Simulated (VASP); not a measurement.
```yaml
crystal:
  lattice:
    - [0.00000, 2.33199, 2.33199]
    - [2.33199, 0.00000, 2.33199]
    - [2.33199, 2.33199, 0.00000]
  atoms:
    - { symbol: Zr, position: [0.00000, 0.00000, 0.00000] }
    - { symbol: N, position: [0.50000, 0.50000, 0.50000] }
```

Computed with MS2 meta-GGA, VASP's PBE PAW potentials (set 64) (plane waves; VASP). Numerical set-up: 520 eV cut-off, 14×14×14 Γ-centred mesh, first-order Methfessel-Paxton smearing of 0.10 eV, potentials Zr_sv N.

Question: Give the stress tensor in GPa (positive for a compressed cell).

Answer: 
```
-13.54    0.00    0.00
  0.00  -13.54    0.00
  0.00    0.00  -13.54
```
The pressure is its mean diagonal, -13.54 GPa.

The compound is ZrN in the rock salt structure. This cell is one point of a volume scan, at 1.06 of the reference volume. The electron count is odd and the run is not spin-polarised, which forces a metal.
